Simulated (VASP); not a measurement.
Sc3TlHg:

```xyz
5
Lattice="4.5827 0.0000 0.0000 0.0000 4.5827 0.0000 0.0000 0.0000 4.5827" Properties=species:S:1:pos:R:3 pbc="T T T"
Sc    0.0000    2.2913    0.0000
Sc    0.0000    0.0000    2.2913
Sc    2.2913    0.0000    0.0000
Tl    0.0000    0.0000    0.0000
Hg    2.2913    2.2913    2.2913
```

The cell was built by a generator and needn't be a form met in nature.

The cell isn't the ideal one: species swapped into the RbAgF3 type (Pm-3m, No. 221).

* Program: VASP 6.6.1
* Task: relaxation of cell and atoms
* Functional: PBE
* Potentials or basis: VASP PAW PBE potentials, release 64 (Sc_sv, Tl_d, Hg)
* Cutoff: 600 eV
* k mesh: 4 × 4 × 4
* Occupations: gaussian, width 0.1 eV
* Spin: no spin polarisation

At the start: pressure 55.3 GPa; volume 19.25 Å³/atom.

Q: Where does the relaxation end?

A: Over 3 steps the energy falls by 1340.5 meV/atom and the volume is 31.06 Å³/atom (+61.4 %); space group Pm-3m (No. 221, to 0.05 Å).

Step by step:
```csv
step,energy change (eV),largest force (eV/Å),pressure (GPa),volume (Å³)
1,0.0000,0.0000,55.31,96.24
2,-4.7701,0.0000,-7.25,221.62
3,-6.7024,0.0000,-0.09,155.29
```

Final structure:
```
Sc Tl Hg
1.0
     5.37504    0.00000    0.00000
     0.00000    5.37504    0.00000
     0.00000    0.00000    5.37504
Sc Tl Hg
3 1 1
Cartesian
  0.0000 2.6875 0.0000
  0.0000 0.0000 2.6875
  2.6875 0.0000 0.0000
  0.0000 0.0000 0.0000
  2.6875 2.6875 2.6875
```

Caveat: the volume moved by over 15 % at a fixed basis, so the end points are rough.

Cost: the PBE cell relaxation behind this (5 atoms in its input) took 2.5 min of wall time on one MPI rank of Intel Xeon 6975P-C (Granite Rapids). Launch command: `mpirun -np 1 vasp_std > vasp.out`. The host was shared with other jobs, which can slow a run.
